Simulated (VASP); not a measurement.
```xyz
2
Lattice="0.0000 2.7205 2.7205 2.7613 0.0000 2.7205 2.7613 2.7205 0.0000" Properties=species:S:1:pos:R:3 pbc="T T T"
Zn     0.0000     0.0000     0.0000
S      1.3807     1.3603     1.3603
```

Method: PBE GGA, VASP's PBE PAW potentials (set 64) (plane waves; VASP). Settings: 480 eV cut-off, 8×8×8 Γ-centred mesh, Gaussian smearing of 0.050 eV, potentials Zn S.

Question: What does the run give for the energy per atom (σ→0), band gap (on the k-mesh) with the smallest direct gap where there is one?

Answer: 
```json
{
  "band gap (on the k-mesh)": "1.94 eV",
  "smallest direct gap (on the k-mesh)": "1.94 eV",
  "energy per atom (σ→0)": "-3.425 eV/atom"
}
```

Total energies compare only between runs with the same potentials, cut-off and functional.

The compound is ZnS in the zinc blende structure. This cell was strained or had an atom moved on purpose.
